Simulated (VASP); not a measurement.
Data:

```
MgB2
1.0
    3.06276     0.00000     0.00000
   -1.53138     2.65243     0.00000
    0.00000     0.00000     3.52087
Mg B
1 2
Direct
  0.00076   0.99928   0.00755
  0.66435   0.33124   0.48902
  0.33489   0.66948   0.50344
```

Calculation: PBE GGA, VASP's PBE PAW potentials (set 64) (plane waves; VASP 6.6.1). Numerical set-up: 400 eV cut-off, 11×11×8 Γ-centred mesh, Fermi-Dirac smearing of 0.10 eV, potentials Mg B.

At this cut-off the stress carries a Pulay error, which pulls relaxed volumes low.

Task: What does the run give for the energy per atom (σ→0), pressure, largest force?

Result: 
* **energy per atom (σ→0)**: -5.103 eV/atom
* **pressure**: 1.44 GPa
* **largest force**: 0.625 eV/Å

The structure comes from a computed database's MgB2 entry; how it stands against other phases isn't given here. The cell was not relaxed at this level, atoms are displaced from their ideal sites.
